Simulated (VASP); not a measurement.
Here is a VASP 6.6.1 calculation.

File INCAR:

```
SYSTEM = Sn4HS8Cl
ALGO = Fast
EDIFF = 1E-7
ENCUT = 520
GGA = PE
ISIF = 2
ISMEAR = 0
IVDW = 12
LASPH = .True.
LCHARG = .False.
LREAL = .False.
LWAVE = .False.
NBANDS = 69
NELM = 100
PREC = Accurate
SIGMA = 0.05
```

KPOINTS

```
k-points
0
Gamma
  2 2 1
  0 0 0
```

File POSCAR:

```
Sn4HS8Cl
1.0
    7.4000000000      0.0000000000      0.0000000000
   -3.7000000000      6.4085880000      0.0000000000
    0.0000000000      0.0000000000     15.9000000000
Sn S Cl H
4 8 1 1
Direct
   -0.0060870290      0.0028605365      0.1532749686
   -0.0061740000      0.5013544325      0.1532428302
    0.4932794463      0.0014956493      0.1539242767
    0.4904307903      0.5002256347      0.1526361635
    0.3262678031      0.1687315521      0.2458167296
    0.1583852237      0.3342377447      0.0600538994
    0.3270954868      0.6671769195      0.2456059119
    0.1600285006      0.8350310552      0.0613462264
    0.8271134361      0.1688549802      0.2459242767
    0.6598275559      0.3352872739      0.0613689308
    0.8262196951      0.6682120929      0.2452174214
    0.6605373863      0.8350396374      0.0613057862
    0.1028151345      0.7492959448      0.4442435220
   -0.0224278252      0.7112029982      0.3808192453
```

Potentials or basis: VASP PAW PBE potentials, release 64 (Sn_d, S, Cl, H).

Command:

```console
$ cat potpaw_PBE.64/Sn_d/POTCAR potpaw_PBE.64/S/POTCAR potpaw_PBE.64/Cl/POTCAR potpaw_PBE.64/H/POTCAR > POTCAR
$ mpirun -np 1 vasp_std > vasp.out
```

(1) Estimate the dispersion energy per atom.

(2) Estimate the band gap on the k mesh.

## Answers

(1) -0.208 eV.

(2) 1.64 eV, indirect (least direct gap 1.71 eV).

Caveat: the k mesh is coarse (spacing up to 0.49 Å⁻¹), so the values aren't converged; spin-orbit coupling is left out, which moves the levels of the heavy elements.

Run time: the PBE+D3(BJ) single point behind this (14 atoms in its input) took 4.4 min of wall time on one MPI rank of AMD EPYC 9R45 (Zen 5). The host was shared, so the time is rough.
